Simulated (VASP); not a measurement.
Data:

```yaml
crystal:
  lattice:
    - [3.83715, 0.00000, 0.00000]
    - [0.00000, 3.83715, 0.00000]
    - [0.00000, 0.00000, 4.83134]
  atoms:
    - { symbol: Sn, position: [0.50000, 0.00000, 0.76000] }
    - { symbol: Sn, position: [0.00000, 0.50000, 0.24000] }
    - { symbol: O, position: [0.50000, 0.50000, 0.00000] }
    - { symbol: O, position: [0.00000, 0.00000, 0.00000] }
```

Calculation: TPSS meta-GGA, VASP's PBE PAW potentials (set 64) (plane waves; VASP 6.6.1). Settings: 520 eV cut-off, 7×7×5 Γ-centred mesh, tetrahedra with Blöchl corrections, potentials Sn_d O.

Without a dispersion term in the relaxation, distances and binding between the weakly bound layers, chains or molecules are unreliable, and so is what depends on them. Unless said otherwise, spin-orbit coupling is left out, though it shifts the bands of the heavy elements here.

Question: Tabulate the total density of states (states/eV per cell) against energy (eV; zero at the valence-band maximum or, without a gap, the Fermi level).

Answer: 
```
E (eV) | DOS (states/eV)
    -9.92 |  0.00
    -9.37 |  0.00
    -8.82 | ########### 1.21
    -8.26 | ###################### 2.42
    -7.71 | ########## 1.11
    -7.16 | ########### 1.19
    -6.61 | ########## 1.04
    -5.94 | ############################## 3.27
    -5.39 | ########################### 3.00
    -4.84 | ############ 1.32
    -4.28 | ######################### 2.78
    -3.73 | ######################## 2.66
    -3.18 | ########################## 2.81
    -2.63 | ######################### 2.70
    -2.07 | ############# 1.44
    -1.52 | ########### 1.17
    -0.97 | ###### 0.61
    -0.42 | ### 0.33
     0.25 |  0.00
     0.80 | ## 0.18
     1.35 | ### 0.37
     1.91 | ############### 1.68
     2.46 | #################### 2.15
     3.01 | ################ 1.78
     3.56 | ########## 1.09
```
Within 2 eV below the valence-band maximum the largest weight inside VASP's projection spheres is O p, then Sn s. The table makes the gap look too wide: the conduction-band minimum lies at M, only 0.10 eV above the valence-band maximum, and the 7×7×5 mesh doesn't contain M.

The compound is SnO in the litharge structure. It was relaxed first.
